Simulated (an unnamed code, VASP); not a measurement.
# ZrN in two plane-wave programs, part 2 of 2

Wanted: the spread between two codes on one cell, functional and k mesh. The cell is taken from a series of runs on this material, whose earlier steps may have relaxed, scaled, displaced or heated it; both programs get it as it stands.

VASP 6.6.1 and the unnamed code.

So far: The starting structure; VASP: zone-centre phonons, PBEsol.

### 2. VASP: zone-centre phonons, PBEsol (continued)

Level of this step: PBEsol; plane waves and PAW (N, Zr_sv) (VASP).

Numbers of over 12 decimals in the logs are rounded to 6 here.

From OUTCAR (step 2):

```text
ion  position               nearest neighbor table
   1  0.500  0.500  0.227-   3 2.22   3 2.22   3 2.22   3 2.22   4 2.28
   2  0.000  0.000  0.312-   4 2.22   4 2.22   4 2.22   4 2.22   3 2.28
   3  0.000  0.000  0.232-   1 2.22   1 2.22   1 2.22   1 2.22   2 2.28   4 3.08   4 3.08   4 3.08
                             4 3.08
   4  0.500  0.500  0.307-   2 2.22   2 2.22   2 2.22   2 2.22   1 2.28   3 3.08   3 3.08   3 3.08
                             3 3.08

  LATTYP: Found a simple tetragonal cell.
 ALAT       =     3.1367510153
 C/A-ratio  =     9.0475870165

 Subroutine GETGRP returns: Found 16 space group operations
 (whereof  8 operations were pure point group operations)

The static configuration has the point symmetry C_4v.
 The point group associated with its full space group is D_4h.

 Found     28 irreducible k-points:

   k-points           NKPTS =     28   k-points in BZ     NKDIM =     28   number of bands    NBANDS=     23

   dimension x,y,z NGX =    28 NGY =   28 NGZ =  240
   dimension x,y,z NGXF=    56 NGYF=   56 NGZF=  480

   ENCUT  =  600.0 eV  44.10 Ry    6.64 a.u.   6.26  6.26 56.68*2*pi/ulx,y,z

   NELECT =      34.0000    total number of electrons

 k-points in reciprocal lattice and weights: Automatic mesh
   0.00000000  0.00000000  0.00000000       0.007
   0.08333333  0.00000000  0.00000000       0.028
   0.16666667  0.00000000  0.00000000       0.028
   0.25000000  0.00000000  0.00000000       0.028
   0.33333333  0.00000000  0.00000000       0.028
   0.41666667  0.00000000  0.00000000       0.028
   0.50000000  0.00000000  0.00000000       0.014
   0.08333333  0.08333333  0.00000000       0.028
   0.16666667  0.08333333  0.00000000       0.056
[...]
0.50000000  0.41666667  0.00000000       0.028
   0.50000000  0.50000000  0.00000000       0.007

 average (electrostatic) potential at core
       1 -69.2138       2 -69.2138       3 -83.8133       4 -83.8133

  Total        0.1053054      0.1053054      0.0004790      0.0000000      0.0000000      0.0000000
  in kB        0.6042108      0.6042108      0.0027486      0.0000000      0.0000000      0.0000000
  external PRESSURE =       0.4037234 kB  Pullay stress =       0.0000000 kB

  energy-cutoff  :      600.00
  volume of cell :      279.24
      direct lattice vectors                 reciprocal lattice vectors
     2.218017914  2.218017914  0.000000000     0.225426493  0.225426493  0.000000000
    -2.218017914  2.218017914  0.000000000    -0.225426493  0.225426493  0.000000000
     0.000000000  0.000000000 28.380027760     0.000000000  0.000000000  0.035236047

 POSITION                                       TOTAL-FORCE (eV/Angst)
 -----------------------------------------------------------------------------------
      0.00000      2.21802      6.43367        -0.000000     -0.000000     -0.012513
      0.00000      0.00000      8.85633         0.000000      0.000000      0.012513
      0.00000      0.00000      6.57984         0.000000      0.000000     -0.021871
      0.00000      2.21802      8.71016        -0.000000     -0.000000      0.021871
 -----------------------------------------------------------------------------------
    total drift:                               -0.000000      0.000000     -0.000007

 Eigenvectors and eigenvalues of the dynamical matrix
 ----------------------------------------------------

   1 f  =   15.940345 THz   100.156139 2PiTHz  531.712662 cm-1    65.923938 meV
             X         Y         Z           dx          dy          dz
      0.000000  2.218018  6.433675     0.157591    0.639184   -0.000000
      0.000000  0.000000  8.856325     0.157591    0.639184   -0.000000
      0.000000  0.000000  6.579839    -0.061782   -0.250584    0.000000
      0.000000  2.218018  8.710161    -0.061782   -0.250584    0.000000

   2 f  =   15.940345 THz   100.156139 2PiTHz  531.712662 cm-1    65.923938 meV
             X         Y         Z           dx          dy          dz
      0.000000  2.218018  6.433675     0.639184   -0.157591    0.000000
      0.000000  0.000000  8.856325     0.639184   -0.157591   -0.000000
      0.000000  0.000000  6.579839    -0.250584    0.061782    0.000000
      0.000000  2.218018  8.710161    -0.250584    0.061782    0.000000

   3 f  =   14.989648 THz    94.182734 2PiTHz  500.000824 cm-1    61.992173 meV
             X         Y         Z           dx          dy          dz
      0.000000  2.218018  6.433675     0.407317    0.533045    0.000000
      0.000000  0.000000  8.856325    -0.407317   -0.533045    0.000000
      0.000000  0.000000  6.579839    -0.135705   -0.177594   -0.000000
      0.000000  2.218018  8.710161     0.135705    0.177594   -0.000000

   4 f  =   14.989648 THz    94.182734 2PiTHz  500.000824 cm-1    61.992173 meV
             X         Y         Z           dx          dy          dz
      0.000000  2.218018  6.433675     0.533045   -0.407317   -0.000000
      0.000000  0.000000  8.856325    -0.533045    0.407317    0.000000
      0.000000  0.000000  6.579839    -0.177594    0.135705   -0.000000
      0.000000  2.218018  8.710161     0.177594   -0.135705    0.000000

   5 f  =   13.933211 THz    87.544946 2PiTHz  464.761890 cm-1    57.623104 meV
             X         Y         Z           dx          dy          dz
      0.000000  2.218018  6.433675    -0.000000   -0.000000    0.658388
      0.000000  0.000000  8.856325     0.000000    0.000000    0.658388
      0.000000  0.000000  6.579839     0.000000    0.000000   -0.257924
      0.000000  2.218018  8.710161     0.000000    0.000000   -0.257924

   6 f  =   10.956689 THz    68.842907 2PiTHz  365.475805 cm-1    45.313204 meV
             X         Y         Z           dx          dy          dz
      0.000000  2.218018  6.433675    -0.000000    0.000000   -0.693978
      0.000000  0.000000  8.856325     0.000000   -0.000000    0.693978
      0.000000  0.000000  6.579839    -0.000000    0.000000   -0.135627
      0.000000  2.218018  8.710161     0.000000   -0.000000    0.135627

   7 f  =    6.263729 THz    39.356170 2PiTHz  208.935509 cm-1    25.904690 meV
             X         Y         Z           dx          dy          dz
      0.000000  2.218018  6.433675     0.000000    0.000000   -0.135627
      0.000000  0.000000  8.856325    -0.000000   -0.000000    0.135627
      0.000000  0.000000  6.579839     0.000000    0.000000    0.693978
      0.000000  2.218018  8.710161    -0.000000   -0.000000   -0.693978

   8 f  =    4.630753 THz    29.095882 2PiTHz  154.465308 cm-1    19.151249 meV
             X         Y         Z           dx          dy          dz
      0.000000  2.218018  6.433675     0.219326    0.043032    0.000000
      0.000000  0.000000  8.856325    -0.219326   -0.043032   -0.000000
      0.000000  0.000000  6.579839     0.658303    0.129159    0.000000
      0.000000  2.218018  8.710161    -0.658303   -0.129159    0.000000

   9 f  =    4.630753 THz    29.095882 2PiTHz  154.465308 cm-1    19.151249 meV
             X         Y         Z           dx          dy          dz
      0.000000  2.218018  6.433675    -0.043032    0.219326    0.000000
      0.000000  0.000000  8.856325     0.043032   -0.219326    0.000000
      0.000000  0.000000  6.579839    -0.129159    0.658303   -0.000000
      0.000000  2.218018  8.710161     0.129159   -0.658303   -0.000000

  10 f/i=    0.000168 THz     0.001053 2PiTHz    0.005589 cm-1     0.000693 meV
             X         Y         Z           dx          dy          dz
      0.000000  2.218018  6.433675    -0.000000    0.000000    0.257924
      0.000000  0.000000  8.856325    -0.000000    0.000000    0.257924
      0.000000  0.000000  6.579839    -0.000000    0.000000    0.658388
      0.000000  2.218018  8.710161    -0.000000    0.000000    0.658388

  11 f/i=    0.003765 THz     0.023657 2PiTHz    0.125594 cm-1     0.015572 meV
             X         Y         Z           dx          dy          dz
      0.000000  2.218018  6.433675    -0.233699   -0.109518   -0.000000
      0.000000  0.000000  8.856325    -0.233699   -0.109518   -0.000000
      0.000000  0.000000  6.579839    -0.596114   -0.279355   -0.000000
      0.000000  2.218018  8.710161    -0.596114   -0.279355   -0.000000

  12 f/i=    0.003765 THz     0.023657 2PiTHz    0.125594 cm-1     0.015572 meV
             X         Y         Z           dx          dy          dz
      0.000000  2.218018  6.433675     0.109518   -0.233699    0.000000
      0.000000  0.000000  8.856325     0.109518   -0.233699    0.000000
      0.000000  0.000000  6.579839     0.279355   -0.596114    0.000000
      0.000000  2.218018  8.710161     0.279355   -0.596114    0.000000

 ELASTIC MODULI CONTR FROM IONIC RELAXATION (kBar)
 Direction    XX          YY          ZZ          XY          YZ          ZX
 --------------------------------------------------------------------------------
 XX         -52.3313    -52.3313   -140.4013      0.0000     -0.0000     -0.0000
 YY         -52.3313    -52.3313   -140.4013      0.0000     -0.0000     -0.0000
 ZZ        -140.4013   -140.4013   -382.1711      0.0000     -0.0000     -0.0000
 XY           0.0000      0.0000      0.0000      0.0000      0.0000      0.0000
 YZ          -0.0000     -0.0000     -0.0000      0.0000   -139.4195     -0.0000
 ZX          -0.0000     -0.0000     -0.0000      0.0000     -0.0000   -137.7015
 --------------------------------------------------------------------------------
```

### 3. The unnamed code: zone-centre phonons, PBEsol

The unnamed code runs on its default PAW (the set named soft_2) files.

The same cell, functional, mesh and smearing now go to the unnamed code, which takes its cutoff from its data sets.

File input.yaml:

```yaml
crystal:
  lattice:
    - [2.2180179138, 2.2180179138, 0.0]
    - [-2.2180179138, 2.2180179138, 0.0]
    - [0.0, 0.0, 28.38002776]
  atoms:
    - { symbol: "N", position: [0.5, 0.5, 0.2266972644] }
    - { symbol: "N", position: [0.0, 0.0, 0.3120618985] }
    - { symbol: Zr, position: [0.0, 0.0, 0.2318475232] }
    - { symbol: Zr, position: [0.5, 0.5, 0.3069116397] }
  periodic: [true, true, false]
kpoints:
  mp_grid: { grid: [12, 12, 1] }
hamiltonian:
  xc: pbesol
scf:
  occupations: { method: methfessel_paxton, width: 0.15 }
output:
  eigenvalues: true
phonons:
  method: dfpt
```

Run with:

```
dft run input.yaml --threads 8 --pin off --max-ram 14336MiB --backend cpu --events-out ev --progress --plain --runs-dir out
```

The program printed:

```text
Warning: crystal.symmetry: narrowed to the stabiliser of the run's FFT grids — unitary ops 16 → 8. A phonons.method: dfpt run fills in the rows of the dynamical matrix that it does not solve by its symmetry operations, which is exact only for operations that map its FFT grids onto themselves: filled in by any other, the frequencies could depend on the order in which like atoms are typed, or, by more than the grids' own error, on where the crystal sits among the grids' points. Excluded: 8 operations. The run can therefore solve more perturbations, solve them on more k-points, or both, and cost more. [rest of the remark cut]
Engine: dft, aarch64-unknown-linux-gnu
Pseudopotentials: kind: paw
Pseudopotential: N, paw, valence charge 5, recommended cutoff 420 eV (normal), N.paw
Pseudopotential: Zr, paw, valence charge 12, recommended cutoff 420 eV (normal), Zr.paw
Functional definition: PBEsol
  exchange = pbesol_x
  correlation = pbesol_c
Crystal: 4 atoms, lattice volume = 279.237 Å³
Basis set: ecut = 420 eV, 5479 PW (Γ), exchange–correlation on 48×48×384 points (8 copies of the dense FFT grid, shifted against one another)
Bands: 21, of which v1, the nominal top of the filled ones, is band 17 counted from 1 (16 counted from 0)
Symmetry: 16 space group operations
k-points: 43 of 144 (irreducible under 2 space group operations, time reversal used)
Non-local potential: N, projectors of the file, l = 0: 2, l = 1: 2, l = 2: 1
Non-local potential: Zr, projectors of the file, l = 0: 3, l = 1: 2, l = 2: 2, l = 3: 2
PAW form: soft (Blöchl's): semilocal exchange-correlation on the pseudo side does not see the compensation charge
PAW frozen core: N, regenerated for the run's functional, and the local potential with it (the file was generated under x = pbe(κ = 0.804, μ = 0.219515), c = pbe(β = 0.066725))
PAW frozen core: Zr, regenerated for the run's functional, and the local potential with it (the file was generated under x = pbe(κ = 0.804, μ = 0.219515), c = pbe(β = 0.066725))
PAW one-centre angular grid: N, 110 points (default); XC on 64 Gauss nodes
PAW one-centre angular grid: Zr, 590 points (default); XC on 64 Gauss nodes
Initial density: superposition of atomic densities (neutral atoms: chi_scale 0, normalization atom), corrected by the library's trained network
Initial wavefunctions: pseudopotential atomic-orbital guess
Functional: x = pbesol(κ = 0.804, μ = 0.123457), c = pbesol(β = 0.046)
SCF iter   1: F=—  HF=-9019.948319 eV  |F-HF|=—  |Δ(HF+E_count)|=         —  Δρ=3.85e-3  dr2=6.24e-2  ethr=1.77e-3  ⟨swp⟩=9.7  Hψ=6589  notcnv=0
preconditioner: auto → LDOS  [insulator: Δε(μ)=0.125 eV  Ē_g=8.195 eV  σ=0.150 eV  W_gap=0.64  n_scr=16 (ndim 8)  ℏωp=9.4 eV  f_vac=0.761  D(μ)=1.44/eV (n_scr^D=8)  ε∞_Penn≈2.3  β→1.0]
SCF iter   2: F=—  HF=-9019.944783 eV  |F-HF|=—  |Δ(HF+E_count)|=   3.54e-3  S|Δr|=    0.00e0  Δρ=3.08e-3  dr2=2.84e-2  ethr=1.84e-4  ⟨swp⟩=3.1  Hψ=2277  notcnv=0  defer=5
SCF iter   3: F=—  HF=-9019.939509 eV  |F-HF|=—  |Δ(HF+E_count)|=   5.27e-3  S|Δr|=    0.00e0  Δρ=6.11e-4  dr2=2.56e-3  ethr=8.34e-5  ⟨swp⟩=2.4  Hψ=1435  notcnv=0  defer=5
SCF iter   4: F=—  HF=-9019.939479 eV  |F-HF|=—  |Δ(HF+E_count)|=   3.03e-5  S|Δr|=    0.00e0  Δρ=2.71e-4  dr2=6.97e-4  ethr=7.53e-6  ⟨swp⟩=3.3  Hψ=1956  notcnv=0  defer=5
SCF iter   5: F=—  HF=-9019.939428 eV  |F-HF|=—  |Δ(HF+E_count)|=   5.16e-5  S|Δr|=    0.00e0  Δρ=1.19e-4  dr2=7.41e-5  ethr=2.05e-6  ⟨swp⟩=3.1  Hψ=1830  notcnv=0  defer=5
SCF iter   6: F=—  HF=-9019.939419 eV  |F-HF|=—  |Δ(HF+E_count)|=   8.98e-6  S|Δr|=    0.00e0  Δρ=2.63e-5  dr2=6.49e-6  ethr=2.18e-7  ⟨swp⟩=3.1  Hψ=1926  notcnv=0  defer=5
SCF iter   7: F=—  HF=-9019.939421 eV  |F-HF|=—  |Δ(HF+E_count)|=   2.22e-6  S|Δr|=    0.00e0  Δρ=9.32e-6  dr2=4.19e-7  ethr=1.91e-8  ⟨swp⟩=3.3  Hψ=1869  notcnv=0  defer=5
SCF iter   8: F=—  HF=-9019.939570 eV  |F-HF|=—  |Δ(HF+E_count)|=   1.50e-4  S|Δr|=    0.00e0  Δρ=1.51e-6  dr2=8.88e-9  ethr=1.23e-9  ⟨swp⟩=3.5  Hψ=1958  notcnv=0  defer=2
SCF iter   9: F=—  HF=-9019.939570 eV  |F-HF|=—  |Δ(HF+E_count)|=   1.70e-8  S|Δr|=    0.00e0  Δρ=3.85e-7  dr2=5.12e-10  ethr=2.61e-11  ⟨swp⟩=3.7  Hψ=2281  notcnv=0  defer=2
SCF iter  10: F=—  HF=-9019.939570 eV  |F-HF|=—  |Δ(HF+E_count)|=   1.01e-9  S|Δr|=    0.00e0  Δρ=9.35e-8  dr2=4.28e-11  ethr=1.51e-12  ⟨swp⟩=3.5  Hψ=2186  notcnv=0  defer=2
SCF iter  11: F=-9019.939570 eV  HF=-9019.939570 eV  |F-HF|=3.82e-11  |Δ(HF+E_count)|=  1.46e-10  S|Δr|=    0.00e0  Δρ=2.17e-8  dr2=2.11e-12  ethr=1.00e-12  ⟨swp⟩=15.0  Hψ=7381  notcnv=0
SCF 1 converged in 11 iterations: F = -9019.939570 eV  dr2 = 2.11e-12
  greatest PAW one-centre occupation: 0.996 electrons in one spin orbital (limit 2), on the Zr atom at site 3 (counted from 0), in its partial waves of l = 0
DFPT response loops at Γ: preconditioner auto → none (partly filled bands, converged f_vac=0.766); β = 0.50; Broyden in place of MSR1
SCF converged after 11 iterations
Stability not checked: this state was not tested for a lower state beside it, because cold or Methfessel-Paxton smearing, or corrected tetrahedra, fill the levels in a way that the test cannot read (fill_not_monotonic; see scf.lower_state_search)
Free energy (F): -9019.939570 eV
Harris-Foulkes:  -9019.939570 eV  (|F-HF|=3.82e-11)
Internal energy: -9019.939835 eV  (E = F + TS)
E sigma→0 (E₀):  -9019.939636 eV
Entropy (-TS):   0.000264 eV (0.066 meV/atom)
Fermi energy:    -2.628015 eV
--- Per-component energies (eV) ---
  E_band       = -727.327421
  E_kinetic    = 933.644344
  E_local      = -62028.852364  (includes V_loc(G=0)·N_el)
  E_nonlocal   = 251.208065
  E_hartree    = 30426.789078
  E_xc         = -443.422422
  E_vxc        = -537.252387  (∫ρ·V_xc dr)
  E_paw        = -6043.827168  (= ΣΔE_a)
  E_vpaw       = -199.653595  (= ΣTr[D̂ρ^β])
  E_aug_tail   = 0.000226  (compensation charges beyond the density's cutoff)
  E_ewald      = 27884.132768
  E_core_change = 0.387639  (= ΣΔE_core)
  E_smearing   = 0.000264  (= −TS)
  E_closure    = 0.000000  (closes the sum)
  Σ components = -9019.939570   (vs F -9019.939570, Δ=0.00e0)
--- Band table (eV; the first three rows and the last of 43) ---
  k-point 0: bands = [... 13 lower, -5.0408, -5.0408, -4.9715, -4.9715, -3.6654, -2.8843, -1.6573, -1.6573]
  k-point 1: bands = [... 13 lower, -5.5324, -5.3796, -5.2719, -4.5537, -3.2377, -2.8059, -1.7213, -1.5945]
  k-point 2: bands = [... 13 lower, -6.3290, -6.1023, -5.9520, -3.7724, -2.5759, -2.4052, -1.7685, -1.4086]
  k-point 42: bands = [... 13 lower, -6.0230, -5.9974, -5.9974, -4.6601, -4.6601, 0.3052, 0.3052, 0.8450]
--- Phonons (Γ-DFPT): 8 representative perturbations + reference, on 43 of 144 k-points (Σ response iterations 41) ---
  ASR residual: 1.623e-5 → 0.000e0 eV/Å²; symmetrization residual: 3.496e-6 eV/Å²
  The last average, over the group as it would stand without the narrowing to the FFT grids, took up to 2.647e-6 eV/Å² of the zone centre's force constants
  ASR residual per site (eV/Å²): 8.58e-6 9.59e-6 1.62e-5 1.05e-5
  Γ frequencies (cm⁻¹): 0.00 0.00 0.00 154.91 154.91 208.97 364.56 464.30 498.03 498.03 529.60 529.60
  non-analytic LO–TO correction: not included (Born effective charges unavailable; polar crystals: no LO–TO splitting at Γ)
```

Run time: 42 s. Hardware: 8 threads of Arm Neoverse V1, shared host; peak memory 1.4 GiB.

The column dr2 measures how far the density is from self-consistency, as an energy; F and HF (Harris–Foulkes) agree once it is small.

### 4. Differences

Known differences besides the potentials themselves: the unnamed code cuts the interaction across the vacuum, VASP repeats the sheet without a dipole correction; the cutoff is 420 eV in the unnamed code and 600 eV in VASP; the unnamed code makes its cores anew for this functional, VASP keeps those of its PBE data sets. Total energies have different zeros and are not compared.

The two programs side by side:

```
                  quantity  unnamed  VASP  difference
optical mode 1 to 2 (cm⁻¹)   154.9  154.5     +0.29 %
     optical mode 3 (cm⁻¹)   209.0  208.9     +0.02 %
     optical mode 4 (cm⁻¹)   364.6  365.5     -0.25 %
     optical mode 5 (cm⁻¹)   464.3  464.8     -0.10 %
optical mode 6 to 7 (cm⁻¹)   498.0  500.0     -0.39 %
optical mode 8 to 9 (cm⁻¹)   529.6  531.7     -0.40 %
```

Modes are paired by rising frequency, not by their patterns, so a pair may set unlike modes beside each other; they are those without the splitting of longitudinal modes. Where the cell holds vacuum, a pressure given here is an average over it and none of the material.

### 5. What came out

| Item | Value |
| --- | --- |
| r.m.s. difference of the optical zone-centre modes, each program's sorted by frequency (zone-centre phonons, PBEsol) | 1.4 cm⁻¹ |

The r.m.s. difference of the optical zone-centre modes, each program's sorted by frequency is 1.4 cm⁻¹ (zone-centre phonons, PBEsol). Such differences can come from data sets, numerical settings and the points named under the comparisons, not from the functional's error against experiment.

[Lines on the potential files, build, host, timing and source positions are cut from VASP's logs without a mark.]

[Logs are printed without paths, hosts, clocks, repeated set-up lines and the standing remarks that a program may print on its own settings, such as how far it seeks lower states.]

[Hosts, paths, dates, database ids (printed as entryN), source tags and the programs' standing remarks are cut or masked in the printed files.]

[VASP runs that did not converge can be left out without a line of their own.]
